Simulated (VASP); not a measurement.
# SiC (Moissanite 3C): gap against volume and shear, part 3 of 4

Aim: follow the gap and pressure of SiC (Moissanite 3C) through compression, expansion and shear. All runs use LDA. Left out of this account: 1 further run (self-consistent run: a reference on another mesh). The start is a cell from a database of measured crystal structures.

VASP 6.6.1; LDA; plane waves and PAW (Si, C).

So far, least gap on mesh and path (eV): step 2 (bands, cell as listed) 1.30; step 3 (cell volume +4.0 %) 1.34; step 4 (cell volume +8.0 %) 1.36.

**5. Bands, sheared, principal strains -0.6, -0.3, +0.9 %**

The cell is sheared at fixed volume, which lowers its symmetry.

INCAR reads:

```
SYSTEM = SiC
PREC = Accurate
ENCUT = 520
EDIFF = 1E-06
NELM = 100
ISMEAR = -1
SIGMA = 0.05
LREAL = .FALSE.
ALGO = Normal
GGA = CA
NBANDS = 16
LORBIT = 11
LWAVE = .FALSE.
LCHARG = .FALSE.
KPAR = 2
```

POSCAR reads:

```
SiC
1.0
    0.0078370000      2.1743030000      2.1750700000
    2.2031280000      0.0051530000      2.1777540000
    2.1971410000      2.1709990000      0.0111410000
Si C
1 1
Direct
    0.0000000000      0.0000000000      0.0000000000
    0.2500000000      0.2500000000      0.2500000000
```

KPOINTS reads:

```
Automatic mesh
0
Gamma
9 9 9
0 0 0
```

KPOINTS_OPT reads:

```
Line mode
16
Line-mode
Reciprocal
  0.00000000  -0.50000000   0.00000000 X
  0.00000000   0.00000000   0.00000000 GAMMA

  0.00000000   0.00000000   0.00000000 GAMMA
  0.50000000   0.50000000   0.50000000 Y

  0.50000000   0.00000000   0.50000000 L
  0.00000000   0.00000000   0.00000000 GAMMA

  0.00000000   0.00000000   0.00000000 GAMMA
 -0.50000000   0.00000000   0.00000000 Z

 -0.50000000  -0.50000000   0.00000000 N
  0.00000000   0.00000000   0.00000000 GAMMA

  0.00000000   0.00000000   0.00000000 GAMMA
  0.00000000   0.50000000   0.50000000 M

  0.00000000   0.00000000   0.50000000 R
  0.00000000   0.00000000   0.00000000 GAMMA
```

Potentials, in the order of the species: Si and C (LDA family, release 64).

The run is started by

```bash
$ mpirun -np 2 vasp_std
```

Output:

```text
[... set-up lines as in an earlier step ...]
 entering main loop
       N       E                     dE             d eps       ncg     rms          rms(c)
DAV:   1     0.171167775922E+01    0.17117E+01   -0.36854E+03 12088   0.421E+02
DAV:   2    -0.182128641482E+02   -0.19925E+02   -0.19199E+02 16024   0.944E+01
DAV:   3    -0.186688718163E+02   -0.45601E+00   -0.45563E+00 13816   0.107E+01
DAV:   4    -0.186699863052E+02   -0.11145E-02   -0.11145E-02 15616   0.700E-01
DAV:   5    -0.186699898190E+02   -0.35138E-05   -0.35137E-05 13720   0.349E-02    0.906E+00
DAV:   6    -0.167212060788E+02    0.19488E+01   -0.58981E+00 15616   0.817E+00    0.379E+00
DAV:   7    -0.166563942778E+02    0.64812E-01   -0.39996E-01 16288   0.273E+00    0.187E+00
DAV:   8    -0.166356936315E+02    0.20701E-01   -0.23617E-02 13824   0.730E-01    0.164E-01
DAV:   9    -0.166350916757E+02    0.60196E-03   -0.29546E-03 15400   0.215E-01    0.868E-02
DAV:  10    -0.166351023182E+02   -0.10643E-04   -0.12589E-04 13584   0.550E-02    0.336E-02
DAV:  11    -0.166351030556E+02   -0.73738E-06   -0.14416E-06 15888   0.594E-03
   1 F= -.16635103E+02 E0= -.16635103E+02  d E =-.160380E-07
 Start KPOINTS_OPT (optional k-point list driver)
k-point batch [1-112\112]
       N       E                     dE             ncg
DAV:   1     0.805328262630E+04   -0.14410E+05     3696
DAV:   2     0.579267343426E+04   -0.22606E+04     4752
DAV:   3     0.573034104989E+04   -0.62332E+02     4048
DAV:   4     0.573019465988E+04   -0.14639E+00     5136
DAV:   5     0.573019423042E+04   -0.42946E-03     3904
DAV:   6     0.573019422888E+04   -0.15385E-05     4448
DAV:   7     0.573019422880E+04   -0.76162E-07     3160
```

It took 23 s on 2 MPI ranks of Intel Xeon Platinum 8559C (Emerald Rapids), shared host; peak memory 0.49 GiB.

Parts of OUTCAR (step 5):

```text
   k-points           NKPTS =    365   k-points in BZ     NKDIM =    365   number of bands    NBANDS=     16

   ENCUT  =  520.0 eV  38.22 Ry    6.18 a.u.   5.72  5.76  5.74*2*pi/ulx,y,z

   NELECT =       8.0000    total number of electrons

 E-fermi :   8.7797

 k-point     1 :       0.0000    0.0000    0.0000
  band No.  band energies     occupation
      1      -7.2539      2.00000
      2       8.0041      2.00000
      3       8.0803      2.00000
      4       8.1027      2.00000
      5      14.3366      0.00000
      6      15.1739      0.00000
      7      15.2636      0.00000
      8      15.3427      0.00000
      9      22.3370      0.00000
    ...

  Total       -0.7893354     -0.3789559     -0.3891463     -0.0280217     -0.1363196     -0.2180512
  in kB      -61.1181792    -29.3425295    -30.1315731     -2.1697201    -10.5552179    -16.8836896
  external PRESSURE =     -40.1974273 kB  Pullay stress =       0.0000000 kB

 POSITION                                       TOTAL-FORCE (eV/Angst)
 -----------------------------------------------------------------------------------
      0.00000      0.00000      0.00000         0.029356      0.048206      0.004852
      1.10203      1.08761      1.09099        -0.029356     -0.048206     -0.004852
 -----------------------------------------------------------------------------------
    total drift:                                0.000131      0.000212      0.000029

  FREE ENERGIE OF THE ION-ELECTRON SYSTEM (eV)
  ---------------------------------------------------
  free  energy   TOTEN  =       -16.6351030556 eV

  energy  without entropy=      -16.6351030395  energy(sigma->0) =      -16.63510305

[... 1 part as in an earlier step ...]

[... 14 further parts left out ...]
```

The path and its labels are those of the sheared lattice, so a letter need not mean the same point as in the unstrained cell.

Numbers from this step:

```
irreducible k-points              : 365
symmetry operations               : 1
free energy (TOTEN)               : -16.64 eV
Fermi energy                      : 8.780 eV
pressure                          : -4.020 GPa
least gap on mesh and path        : 1.225 eV
least direct gap on mesh and path : 4.452 eV
```

The electronic bands at the labelled points (eV, zero at the valence-band top; v1 is the highest filled band, c1 the lowest empty one):

```
          point     v3     v2     v1    c1    c2     c3     c4
              X  -8.60  -1.16  -1.02  5.35  7.04   7.16   9.88
0.47 of the way  -4.70  -0.74  -0.65  5.84  7.68   7.77   9.36
              Γ  -0.10  -0.02   0.00  6.23  7.07   7.16   7.24
0.47 of the way  -3.96  -0.62  -0.52  6.04  7.75   7.85   9.00
              Y  -8.61  -1.14  -0.99  5.41  7.06   7.23   9.90
      jump to L  -7.80  -3.33  -3.23  1.23  4.08  13.59  13.95
0.47 of the way  -3.63  -2.21  -2.12  3.62  5.90  10.56  10.85
              Γ  -0.10  -0.02   0.00  6.23  7.07   7.16   7.24
0.47 of the way  -3.91  -0.66  -0.54  5.94  7.68   7.86   9.06
              Z  -8.59  -1.18  -1.03  5.30  6.97   7.21   9.87
      jump to N  -7.81  -3.29  -3.26  1.23  4.08  13.58  13.95
0.47 of the way  -3.63  -2.18  -2.14  3.62  5.90  10.56  10.85
              Γ  -0.10  -0.02   0.00  6.23  7.07   7.16   7.24
0.53 of the way  -3.74  -2.09  -2.04  3.64  6.01  10.71  10.74
              M  -7.95  -3.18  -3.12  1.34  4.28  13.80  13.82
      jump to R  -8.59  -1.19  -1.05  5.27  6.97   7.14   9.86
0.47 of the way  -4.66  -0.78  -0.67  5.77  7.64   7.76   9.39
              Γ  -0.10  -0.02   0.00  6.23  7.07   7.16   7.24
```

Of the projections kept (Si, C), the largest for each band there; the rest of the weight can lie on other orbitals:

| point | v3 | v2 | v1 | c1 | c2 | c3 | c4 |
| --- | --- | --- | --- | --- | --- | --- | --- |
| X | Si 0.61 | C 0.72 | C 0.73 | Si 0.58 | Si 0.90 | Si 0.91 | C 0.93 |
| Γ | C 0.89 | C 0.90 | C 0.89 | C 0.78 | Si 0.97 | Si 0.98 | Si 0.98 |
| Y | Si 0.61 | C 0.72 | C 0.73 | Si 0.58 | Si 0.90 | Si 0.91 | C 0.93 |
| L | Si 0.65 | C 0.58 | C 0.58 | Si 0.51 | Si 0.89 | C 0.60 | C 0.59 |
| Γ | C 0.89 | C 0.90 | C 0.89 | C 0.78 | Si 0.97 | Si 0.98 | Si 0.98 |
| Z | Si 0.61 | C 0.72 | C 0.73 | Si 0.58 | Si 0.90 | Si 0.90 | C 0.93 |

The electronic bands as a text plot (rows in eV, shown from -8.0 to 7.2 only):

```
    6.9 |++    +++    ++      ++++    ++     ++++++ +     +     +
    6.3 |    +++++++        +  +++++           ++++  +        +++
    5.6 |++++       ++++   + ++     +++    ++ +    +       +++
    5.0 |                              +     +      + +   +
    4.4 |               +++ +           +++            +++
    3.7 |                                   +        +
    3.1 |                  +               +
    2.5 |                                             +
    1.8 |                ++               +            ++
    1.2 |               +               ++               +
    0.6 |
   -0.1 |     *****            ****            ***            ***
   -0.7 |***** * * *****      *  * *****      *   *       ******
   -1.3 |**           **     **       **     **    **     **
   -2.0 |     *   *         **    *         *      * *
   -2.6 |                 **              ** *      * **      *
   -3.2 |    *     *    *** *      *    **             ***
   -3.9 |                                   *        *       *
   -4.5 |   *       *      *        *      *
   -5.1 |                                             *     *
   -5.8 |                 *               *
   -6.4 |  *         *   *           *                 *
   -7.0 |                                *              *  *
   -7.7 | *           * *             * *                *
         X      Γ     Y|L       Γ      Z|N      Γ       M|R     Γ
```

The gap is 1.22 eV, indirect, from Γ to L. That is -0.08 eV from the cell as listed. The pressure is -4.02 GPa, and the symmetry operations fall from 24 to 1.

**6. Bands, volume times 0.96**

The cell is compressed evenly, with fractional positions held.

INCAR is that of step 5.

POSCAR reads:

```
SiC
1.0
    0.0000000000      2.1495504440      2.1495504440
    2.1495504440      0.0000000000      2.1495504440
    2.1495504440      2.1495504440      0.0000000000
Si C
1 1
Direct
    0.0000000000      0.0000000000      0.0000000000
    0.2500000000      0.2500000000      0.2500000000
```

KPOINTS is that of step 5.

KPOINTS_OPT reads:

```
Line mode
16
Line-mode
Reciprocal
  0.00000000   0.00000000   0.00000000 GAMMA
  0.50000000   0.00000000   0.50000000 X

  0.50000000   0.00000000   0.50000000 X
  0.50000000   0.25000000   0.75000000 W

  0.50000000   0.25000000   0.75000000 W
  0.37500000   0.37500000   0.75000000 K

  0.37500000   0.37500000   0.75000000 K
  0.00000000   0.00000000   0.00000000 GAMMA

  0.00000000   0.00000000   0.00000000 GAMMA
  0.50000000   0.50000000   0.50000000 L

  0.50000000   0.50000000   0.50000000 L
  0.62500000   0.25000000   0.62500000 U

  0.62500000   0.25000000   0.62500000 U
  0.50000000   0.25000000   0.75000000 W

  0.50000000   0.25000000   0.75000000 W
  0.50000000   0.50000000   0.50000000 L

  0.50000000   0.50000000   0.50000000 L
  0.37500000   0.37500000   0.75000000 K

  0.62500000   0.25000000   0.62500000 U
  0.50000000   0.00000000   0.50000000 X
```

The run is started by

```bash
$ mpirun -np 2 vasp_std
```

Output:

```text
[... set-up lines as in an earlier step ...]
 entering main loop
       N       E                     dE             d eps       ncg     rms          rms(c)
DAV:   1     0.134559749011E+01    0.13456E+01   -0.36616E+03  1168   0.416E+02
DAV:   2    -0.183355479454E+02   -0.19681E+02   -0.18932E+02  1544   0.931E+01
DAV:   3    -0.187959811200E+02   -0.46043E+00   -0.45999E+00  1328   0.107E+01
DAV:   4    -0.187970808170E+02   -0.10997E-02   -0.10997E-02  1472   0.697E-01
DAV:   5    -0.187970841019E+02   -0.32849E-05   -0.32848E-05  1328   0.331E-02    0.951E+00
DAV:   6    -0.167338311378E+02    0.20633E+01   -0.59420E+00  1448   0.837E+00    0.402E+00
DAV:   7    -0.166559515466E+02    0.77880E-01   -0.45026E-01  1528   0.289E+00    0.195E+00
DAV:   8    -0.166351678124E+02    0.20784E-01   -0.24206E-02  1336   0.747E-01    0.163E-01
DAV:   9    -0.166345878818E+02    0.57993E-03   -0.28464E-03  1424   0.216E-01    0.884E-02
DAV:  10    -0.166345951852E+02   -0.73034E-05   -0.11977E-04  1344   0.541E-02    0.355E-02
DAV:  11    -0.166345957154E+02   -0.53019E-06   -0.14849E-06  1480   0.596E-03
   1 F= -.16634596E+02 E0= -.16634596E+02  d E =-.163994E-07
 Start KPOINTS_OPT (optional k-point list driver)
k-point batch [1-35\160]
       N       E                     dE             ncg
DAV:   1     0.141907800329E+04   -0.90800E+04     1136
DAV:   2     0.740549788300E+03   -0.67853E+03     1480
DAV:   3     0.726627497533E+03   -0.13922E+02     1360
DAV:   4     0.726598217539E+03   -0.29280E-01     1432
DAV:   5     0.726598136873E+03   -0.80666E-04     1368
DAV:   6     0.726598136575E+03   -0.29807E-06     1320
[...]
k-point batch [141-160\160]
       N       E                     dE             ncg
DAV:   1     0.566743930531E+04   -0.67840E+04      672
DAV:   2     0.530448018279E+04   -0.36296E+03      896
DAV:   3     0.529697503447E+04   -0.75051E+01      776
DAV:   4     0.529695928640E+04   -0.15748E-01      848
DAV:   5     0.529695924148E+04   -0.44920E-04      792
DAV:   6     0.529695924129E+04   -0.18270E-06      816
```

The job ended after 7.2 s (2 MPI ranks; peak memory 0.23 GiB).

Parts of OUTCAR (step 6):

```text
   ENCUT  =  520.0 eV  38.22 Ry    6.18 a.u.   5.65  5.65  5.65*2*pi/ulx,y,z

   NELECT =       8.0000    total number of electrons

 E-fermi :   9.2382

 k-point     1 :       0.0000    0.0000    0.0000
  band No.  band energies     occupation
      1      -7.1056      2.00000
      2       8.5328      2.00000
      3       8.5328      2.00000
      4       8.5328      2.00000
      5      15.3078      0.00000
      6      16.0100      0.00000
      7      16.0100      0.00000
      8      16.0100      0.00000
      9      23.2312      0.00000
    ...

  Total        0.6693320      0.6693320      0.6693320      0.0000000      0.0000000      0.0000000
  in kB       53.9857602     53.9857602     53.9857602      0.0000000      0.0000000      0.0000000
  external PRESSURE =      53.9857602 kB  Pullay stress =       0.0000000 kB

 POSITION                                       TOTAL-FORCE (eV/Angst)
 -----------------------------------------------------------------------------------
      0.00000      0.00000      0.00000         0.000000      0.000000     -0.000000
      1.07478      1.07478      1.07478        -0.000000     -0.000000      0.000000
 -----------------------------------------------------------------------------------
    total drift:                                0.000000      0.000000      0.000000

  FREE ENERGIE OF THE ION-ELECTRON SYSTEM (eV)
  ---------------------------------------------------
  free  energy   TOTEN  =       -16.6345957154 eV

  energy  without entropy=      -16.6345956990  energy(sigma->0) =      -16.63459571

[... 4 parts as in an earlier step ...]

[... 12 further parts left out ...]
```

Numbers from this step:

- irreducible k-points: 35
- symmetry operations: 24
- free energy (TOTEN): -16.63 eV
- Fermi energy: 9.238 eV
- pressure: 5.399 GPa
- least gap on mesh and path: 1.269 eV
- least direct gap on mesh and path: 4.541 eV

Electronic bands along the path, in eV, zero at the valence-band top; v1 is the highest filled band, c1 the lowest empty one:

| point | v3 | v2 | v1 | c1 | c2 | c3 | c4 |
| --- | --- | --- | --- | --- | --- | --- | --- |
| Γ | 0.00 | 0.00 | 0.00 | 6.78 | 7.48 | 7.48 | 7.48 |
| 0.47 of the way | -2.96 | -1.82 | -1.82 | 4.42 | 6.71 | 10.49 | 10.49 |
| X | -7.94 | -3.27 | -3.27 | 1.27 | 4.33 | 14.30 | 14.30 |
| 0.53 of the way | -7.57 | -4.30 | -4.27 | 3.21 | 6.29 | 11.98 | 13.40 |
| W | -7.08 | -5.21 | -4.87 | 5.19 | 9.70 | 9.79 | 9.80 |
| 0.53 of the way | -7.26 | -5.62 | -3.58 | 4.09 | 8.16 | 10.81 | 12.01 |
| K | -7.37 | -5.77 | -2.66 | 3.07 | 7.89 | 12.06 | 12.75 |
| 0.47 of the way | -4.83 | -3.31 | -0.65 | 6.67 | 8.29 | 8.53 | 9.40 |
| Γ | 0.00 | 0.00 | 0.00 | 6.78 | 7.48 | 7.48 | 7.48 |
| 0.47 of the way | -3.94 | -0.56 | -0.56 | 6.38 | 8.08 | 8.08 | 9.46 |
| L | -8.78 | -1.06 | -1.06 | 5.76 | 7.29 | 7.29 | 10.15 |
| 0.53 of the way | -8.14 | -3.68 | -1.83 | 4.64 | 8.51 | 9.29 | 11.36 |
| U | -7.37 | -5.77 | -2.66 | 3.07 | 7.89 | 12.06 | 12.75 |
| 0.47 of the way | -7.26 | -5.62 | -3.58 | 4.09 | 8.16 | 10.81 | 12.01 |
| W | -7.08 | -5.21 | -4.87 | 5.19 | 9.70 | 9.79 | 9.80 |
| 0.47 of the way | -7.93 | -4.00 | -2.50 | 5.20 | 7.59 | 10.65 | 11.15 |
| L | -8.78 | -1.06 | -1.06 | 5.76 | 7.29 | 7.29 | 10.15 |
| 0.47 of the way | -8.28 | -3.20 | -1.69 | 4.95 | 8.13 | 8.87 | 11.38 |
| K | -7.37 | -5.77 | -2.66 | 3.07 | 7.89 | 12.06 | 12.75 |
| jump to U | -7.37 | -5.77 | -2.66 | 3.07 | 7.89 | 12.06 | 12.75 |
| 0.47 of the way | -7.75 | -4.48 | -3.09 | 2.10 | 5.49 | 13.51 | 13.80 |
| X | -7.94 | -3.27 | -3.27 | 1.27 | 4.33 | 14.30 | 14.30 |

Of the projections kept (Si, C), the largest for each band there; the rest of the weight can lie on other orbitals:

| point | v3 | v2 | v1 | c1 | c2 | c3 | c4 |
| --- | --- | --- | --- | --- | --- | --- | --- |
| Γ | C 0.90 | C 0.90 | C 0.90 | C 0.81 | Si 0.98 | Si 0.98 | Si 0.98 |
| X | Si 0.64 | C 0.58 | C 0.58 | C 0.51 | Si 0.91 | C 0.60 | C 0.60 |
| W | Si 0.68 | C 0.61 | Si 0.54 | C 0.98 | Si 0.69 | C 0.54 | Si 0.69 |
| K | Si 0.66 | C 0.51 | C 0.61 | Si 0.53 | C 0.53 | C 0.52 | C 0.65 |
| Γ | C 0.90 | C 0.90 | C 0.90 | C 0.81 | Si 0.98 | Si 0.98 | Si 0.98 |
| L | Si 0.61 | C 0.73 | C 0.73 | Si 0.57 | Si 0.92 | Si 0.92 | C 0.94 |

The electronic bands as a text plot (rows in eV, shown from -8.0 to 7.3 only):

```
    7.0 |++ +       +        + ++++++     ++          ++ +    +
    6.3 |  + +                       +++
    5.7 |     +    +        +           ++++          +++++
    5.0 |   +  +     ++    +                +    +++++         +
    4.4 |       +++    +                                   +    +
    3.8 |    +      +    ++                  +  +           +
    3.1 |     +         +                     ++             +
    2.5 |          +                                          +
    1.9 |      +  +                                            +
    1.2 |       ++                                              +
    0.6 |
    0.0 |*                    *******
   -0.7 | **                 *  *  * ****
   -1.3 |  **              **  **        ***          *****
   -2.0 |    *            *   *     *      ***       * *   **
   -2.6 |   * **        **     *              **      *   *  **
   -3.2 |       ***          **      *      *   *   **         **
   -3.9 |    *     *   *                           *       *
   -4.5 |     *     ***     *         *      *   *             *
   -5.1 |            **    * *                   ****       * *
   -5.8 |      *       **** *                 ***            *
   -6.4 |                  *           *
   -7.0 |       *    ******                     ****         *
   -7.7 |        ****                   *    ***    *       * ***
         Γ       X    W  K        Γ      L     U  W     L   K|U X
```

The gap is 1.27 eV, indirect, from Γ to X. That is -0.04 eV from the cell as listed. The pressure is 5.40 GPa.

[end of part 3 of 4]

[Lines on the potential files, build, host, timing and source positions are cut from VASP's logs without a mark.]

[Logs are printed without paths, hosts, clocks, repeated set-up lines and the standing remarks that a program may print on its own settings, such as how far it seeks lower states.]

[Hosts, paths, dates, database ids (printed as entryN), source tags and the programs' standing remarks are cut or masked in the printed files.]

[A measured line is paired with the nearest computed mode of its activity, which favours agreement.]

[In band tables of VASP the shares of atoms and orbitals are scaled to a sum of 1 inside the atoms' spheres.]
